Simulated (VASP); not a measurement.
Method: PBEsol GGA, VASP's PBE PAW potentials (set 64) (plane waves; VASP).

Input for VASP

### POSCAR
```
BN
1.8485350
  0.0000000000   1.0000000000   1.0000000000
  1.0000000000   0.0000000000   1.0000000000
  1.0000000000   1.0000000000   0.0000000000
B N
1 1
Cartesian
  0.0000000000   0.0000000000   0.0000000000
  1.5000000000   1.5000000000   1.5000000000
```

KPOINTS:
```
Automatic mesh
0
Gamma
8 8 8
0 0 0
```

**INCAR**
```
! general
SYSTEM=BN
PREC  =Accurate
ENCUT =460
LREAL =.False.
LASPH =.True.

! electronic loop
EDIFF =1E-6
NELM  =100
ALGO  =Normal

! smearing
ISMEAR=0
SIGMA =0.01

! functional
GGA   =PS

! ions
ISIF  =2

! output
LWAVE =.False.
LCHARG=.False.
```

POTCAR, in this order: B N (PBE.64 set). Program: vasp_std.

The resulting files:

OUTCAR:
```
 ion  position               nearest neighbor table
   1  0.000  0.000  0.000-   2 1.60   2 1.60   2 1.60   2 1.60
   2  0.750  0.750  0.750-   1 1.60   1 1.60   1 1.60   1 1.60
  LATTYP: Found a face centered cubic cell.
 ALAT       =     3.6970700000
 Subroutine PRICEL returns:
 Original cell was already a primitive cell.
 Subroutine GETGRP returns: Found 24 space group operations
The static configuration has the point symmetry T_d .
The dynamic configuration has the point symmetry T_d .
 Subroutine INISYM returns: Found 24 space group operations
 Subroutine IBZKPT returns following result:
 Found     29 irreducible k-points:

 Following reciprocal coordinates:
            Coordinates               Weight
  0.000000  0.000000  0.000000      1.000000
  0.125000  0.000000  0.000000      8.000000
  0.250000  0.000000  0.000000      8.000000
  0.375000  0.000000  0.000000      8.000000
  0.500000  0.000000  0.000000      4.000000
  0.125000  0.125000  0.000000      6.000000
  0.250000  0.125000  0.000000     24.000000
  0.375000  0.125000  0.000000     24.000000
  0.500000  0.125000  0.000000     24.000000
 -0.375000  0.125000  0.000000     24.000000
 -0.250000  0.125000  0.000000     24.000000
 -0.125000  0.125000  0.000000     12.000000
  0.250000  0.250000  0.000000      6.000000
  0.375000  0.250000  0.000000     24.000000
  0.500000  0.250000  0.000000     24.000000
 -0.375000  0.250000  0.000000     24.000000
 -0.250000  0.250000  0.000000     12.000000
  0.375000  0.375000  0.000000      6.000000
  0.500000  0.375000  0.000000     24.000000
 -0.375000  0.375000  0.000000     12.000000
  0.500000  0.500000  0.000000      3.000000
  0.375000  0.250000  0.125000     24.000000
  0.500000  0.250000  0.125000     48.000000
 -0.375000  0.250000  0.125000     24.000000
...
```

OSZICAR:
```
       N       E                     dE             d eps       ncg     rms          rms(c)
DAV:   1     0.422209991453E+01    0.42221E+01   -0.45798E+03   480   0.870E+02
DAV:   2    -0.189342277958E+02   -0.23156E+02   -0.21588E+02   608   0.147E+02
DAV:   3    -0.191234978134E+02   -0.18927E+00   -0.18927E+00   528   0.165E+01
DAV:   4    -0.191236885479E+02   -0.19073E-03   -0.19073E-03   648   0.451E-01
DAV:   5    -0.191236886277E+02   -0.79772E-07   -0.79771E-07   496   0.680E-03    0.619E+00
DAV:   6    -0.183614296448E+02    0.76226E+00   -0.32033E+00   544   0.123E+01    0.307E+00
DAV:   7    -0.182964999321E+02    0.64930E-01   -0.68613E-02   592   0.255E+00    0.181E+00
DAV:   8    -0.182776498956E+02    0.18850E-01   -0.36816E-02   496   0.157E+00    0.144E-01
DAV:   9    -0.182776374573E+02    0.12438E-04   -0.50690E-04   464   0.218E-01    0.680E-02
DAV:  10    -0.182776597752E+02   -0.22318E-04   -0.76808E-05   640   0.863E-02    0.126E-02
DAV:  11    -0.182776616781E+02   -0.19030E-05   -0.56026E-06   544   0.193E-02    0.674E-03
DAV:  12    -0.182776616083E+02    0.69817E-07   -0.14774E-06   232   0.911E-03
   1 F= -.18277662E+02 E0= -.18277662E+02  d E =-.307122E-16
```

**OUTCAR**
```
------------------------ aborting loop because EDIFF is reached ----------------------------------------
  FORCE on cell =-STRESS in cart. coord.  units (eV):
  Direction    XX          YY          ZZ          XY          YZ          ZX
  --------------------------------------------------------------------------------------
  Total       -2.0151541     -2.0151541     -2.0151541      0.0000000      0.0000000      0.0000000
  in kB     -255.5676161   -255.5676161   -255.5676161      0.0000000      0.0000000      0.0000000
  external PRESSURE =    -255.5676161 kB  Pullay stress =       0.0000000 kB
  volume of cell :       12.63
      direct lattice vectors                 reciprocal lattice vectors
     0.000000000  1.848535000  1.848535000    -0.270484465  0.270484465  0.270484465
     1.848535000  0.000000000  1.848535000     0.270484465 -0.270484465  0.270484465
     1.848535000  1.848535000  0.000000000     0.270484465  0.270484465 -0.270484465
  FREE ENERGIE OF THE ION-ELECTRON SYSTEM (eV)
  ---------------------------------------------------
  free  energy   TOTEN  =       -18.2776616083 eV

  energy  without entropy=      -18.2776616083  energy(sigma->0) =      -18.27766161
```
(Selected blocks of OUTCAR.)

At this cut-off the stress carries a Pulay error, which pulls relaxed volumes low.

The structure is zinc-blende BN from a computed database's entry, with its cell stretched beyond equilibrium, hence the large negative pressure; how it stands against other phases isn't given here. The cell was held fixed. The run is one of a series of settings (ENCUT = 460 against the base run), some of them coarse on purpose.
